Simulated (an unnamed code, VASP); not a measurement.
# Two plane-wave programs on Ca3Pt2

```xyz
5
Lattice="5.3602 0.0000 0.0000 0.0000 5.3602 0.0000 0.0000 0.0000 5.3602" Properties=species:S:1:pos:R:3 pbc="T T T"
Ca    2.6801    0.0000    0.0000
Ca    0.0000    2.6801    0.0000
Ca    0.0000    0.0000    2.6801
Pt    0.0000    0.0000    0.0000
Pt    2.6801    2.6801    2.6801
```

Alike in both runs: functional PBE; k mesh 8 × 8 × 8; occupations gaussian, width 0.1 eV; no spin polarisation.

The unnamed code relaxed the structure, and its values are those at the end. VASP's run is a single point on that final structure, the one shown.

|  | VASP | unnamed code |
| --- | --- | --- |
| version | VASP 6.6.1 | unnamed code |
| potentials or method | VASP PAW PBE potentials, release 64 (Ca_sv, Pt), cutoff 520 eV | scalar-relativistic, plane waves, PAW |
| valence electrons in the cell | 50 | 66 |

```csv
,VASP,unnamed code,unnamed code less VASP
gap on the k mesh at the Fermi level (eV),none,none,-
pressure (GPa),0.1,0.0,-0.10
```

A gap of «none» marks a metal or a gap that the smearing closes. VASP's potentials hold 50 valence electrons a cell and the unnamed code's 66, so a difference there can come from the potentials and not from the codes.

Spin-orbit coupling is off throughout.

Run times:

- unnamed code: 23 s of wall time on 1 thread of an AMD EPYC 7R43 (Zen 3), started by `dft run input.yaml --threads 1 --pin off --max-ram 2048MiB --backend cpu --events-out ev --progress --plain --runs-dir out`.

Each time is that of a single run on a shared host, so it is rough. The unnamed code's time covers its whole relaxation, of 2 steps. The unnamed code was a development build.
